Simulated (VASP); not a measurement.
Computed with rev-vdW-DF2, VASP's PBE PAW potentials (set 64) (plane waves; VASP 6.6.1).

VASP input:

**INCAR**
```
SYSTEM = C
PREC = Accurate
ENCUT = 520
EDIFF = 1E-7
NELM = 100
ALGO = Normal
LREAL = .FALSE.
LASPH = .TRUE.
ISMEAR = 0
SIGMA = 0.05
GGA = MK
PARAM1 = 0.1234568
PARAM2 = 0.7114
ZAB_VDW = -1.8867
LUSE_VDW = .TRUE.
AGGAC = 0.0
LWAVE = .FALSE.
LCHARG = .FALSE.
ISIF = 4
IBRION = 2
NSW = 30
EDIFFG = -0.01
```

KPOINTS:
```
Automatic mesh
0
Gamma
10 10 4
0 0 0
```

POSCAR:
```
C
1.0
  1.2206213942  -2.1141777799   0.0000000000
  1.2206213942   2.1141777799   0.0000000000
  0.0000000000   0.0000000000   6.5617100199
C
4
Cartesian
  0.0000000000   0.0000000000   1.6404275050
  0.0000000000   0.0000000000   4.9212825149
  1.2206213942   0.7047273361   1.6404275050
  1.2206213942  -0.7047273361   4.9212825149
```

POTCAR, in this order: C (PBE.64 set). Program: vasp_std.

The run wrote:

OSZICAR:
```
       N       E                     dE             d eps       ncg     rms          rms(c)
DAV:   1     0.499695309442E+02    0.49970E+02   -0.83807E+03  1008   0.124E+03
DAV:   2    -0.321186054389E+02   -0.82088E+02   -0.75011E+02  1368   0.231E+02
DAV:   3    -0.356649112836E+02   -0.35463E+01   -0.35233E+01  1320   0.487E+01
DAV:   4    -0.357073481400E+02   -0.42437E-01   -0.42403E-01  1244   0.616E+00
DAV:   5    -0.357082974437E+02   -0.94930E-03   -0.94875E-03  1252   0.881E-01    0.931E+00
DAV:   6    -0.337413153285E+02    0.19670E+01   -0.20308E+00  1196   0.984E+00    0.540E+00
DAV:   7    -0.331293454704E+02    0.61197E+00   -0.22113E+00  1156   0.104E+01    0.144E+00
DAV:   8    -0.331347194333E+02   -0.53740E-02   -0.72794E-02  1168   0.185E+00    0.144E-01
DAV:   9    -0.331342202189E+02    0.49921E-03   -0.18823E-03  1252   0.346E-01    0.652E-02
DAV:  10    -0.331342756006E+02   -0.55382E-04   -0.15349E-04  1276   0.107E-01    0.368E-02
DAV:  11    -0.331342741777E+02    0.14229E-05   -0.39203E-06  1244   0.180E-02    0.138E-03
DAV:  12    -0.331342740871E+02    0.90560E-07   -0.88537E-08   992   0.290E-03
   1 F= -.33134274E+02 E0= -.33134274E+02  d E =-.331343E+02
       N       E                     dE             d eps       ncg     rms          rms(c)
DAV:   1    -0.332416279303E+02   -0.10735E+00   -0.37284E+00  1008   0.167E+01    0.117E+00
DAV:   2    -0.331822431303E+02    0.59385E-01   -0.86566E-02  1216   0.225E+00    0.676E-01
DAV:   3    -0.331561856006E+02    0.26058E-01   -0.80717E-02  1164   0.194E+00    0.169E-01
DAV:   4    -0.331560919866E+02    0.93614E-04   -0.35604E-03  1188   0.446E-01    0.562E-02
DAV:   5    -0.331558912989E+02    0.20069E-03   -0.55757E-04  1236   0.167E-01    0.881E-03
DAV:   6    -0.331558932476E+02   -0.19487E-05   -0.14735E-05  1220   0.305E-02    0.642E-03
DAV:   7    -0.331558926213E+02    0.62630E-06   -0.21824E-06  1192   0.119E-02    0.222E-03
DAV:   8    -0.331558925936E+02    0.27735E-07   -0.10592E-07   924   0.302E-03
   2 F= -.33155893E+02 E0= -.33155893E+02  d E =-.216185E-01
       N       E                     dE             d eps       ncg     rms          rms(c)
DAV:   1    -0.331600571959E+02   -0.41646E-02   -0.12790E-01  1008   0.307E+00    0.215E-01
DAV:   2    -0.331580068386E+02    0.20504E-02   -0.28736E-03  1232   0.412E-01    0.125E-01
DAV:   3    -0.331570930523E+02    0.91379E-03   -0.29102E-03  1192   0.368E-01    0.322E-02
DAV:   4    -0.331570866110E+02    0.64414E-05   -0.12829E-04  1172   0.838E-02    0.114E-02
DAV:   5    -0.331570814612E+02    0.51497E-05   -0.14052E-05  1252   0.278E-02    0.167E-03
DAV:   6    -0.331570815588E+02   -0.97597E-07   -0.45906E-07  1180   0.520E-03
   3 F= -.33157082E+02 E0= -.33157082E+02  d E =-.228075E-01
```

OUTCAR:
```
------------------------ aborting loop because EDIFF is reached ----------------------------------------
  FORCE on cell =-STRESS in cart. coord.  units (eV):
  Direction    XX          YY          ZZ          XY          YZ          ZX
  --------------------------------------------------------------------------------------
  Total        0.3006807      0.3006806      0.3008213      0.0000000      0.0000000     -0.0000000
  in kB       14.2248158     14.2248089     14.2314682      0.0000000      0.0000000     -0.0000000
  external PRESSURE =      14.2270310 kB  Pullay stress =       0.0000000 kB
  volume of cell :       33.87
      direct lattice vectors                 reciprocal lattice vectors
     1.231285069 -2.132647776  0.000000000     0.406079804 -0.234450342 -0.000000000
     1.231285069  2.132647776  0.000000000     0.406079804  0.234450342 -0.000000000
     0.000000000  0.000000000  6.448545494     0.000000000  0.000000000  0.155073730
 POSITION                                       TOTAL-FORCE (eV/Angst)
 -----------------------------------------------------------------------------------
      0.00000     -0.00000      1.61214         0.000000      0.000000      0.000000
      0.00000      0.00000      4.83641        -0.000000     -0.000000      0.000000
      1.23129      0.71088      1.61214         0.000000     -0.000000     -0.000000
      1.23129     -0.71088      4.83641        -0.000000      0.000000     -0.000000
 -----------------------------------------------------------------------------------
    total drift:                               -0.000000     -0.000000      0.000000
  FREE ENERGIE OF THE ION-ELECTRON SYSTEM (eV)
  ---------------------------------------------------
  free  energy   TOTEN  =       -33.1570815588 eV

  energy  without entropy=      -33.1570815588  energy(sigma->0) =      -33.15708156

 reached required accuracy - stopping structural energy minimisation
```
(Selected blocks of OUTCAR.)

### CONTCAR
```
C
   1.00000000000000
     1.2312850694115265   -2.1326477763084410    0.0000000000000000
     1.2312850694115265    2.1326477763084410    0.0000000000000000
     0.0000000000000000    0.0000000000000000    6.4485454944049332
  C
     4
Direct
     0.0000000000000000    0.0000000000000000    0.2500000000000000
     0.0000000000000000    0.0000000000000000    0.7500000000000000
     0.3333330000000032    0.6666669999999968    0.2500000000000000
     0.6666669999999968    0.3333330000000032    0.7500000000000000
```

The compound is C in the graphite structure. This cell is one point of a volume scan, at 0.97 of the reference volume. Symmetry was kept, so distortions that lower it aren't found.
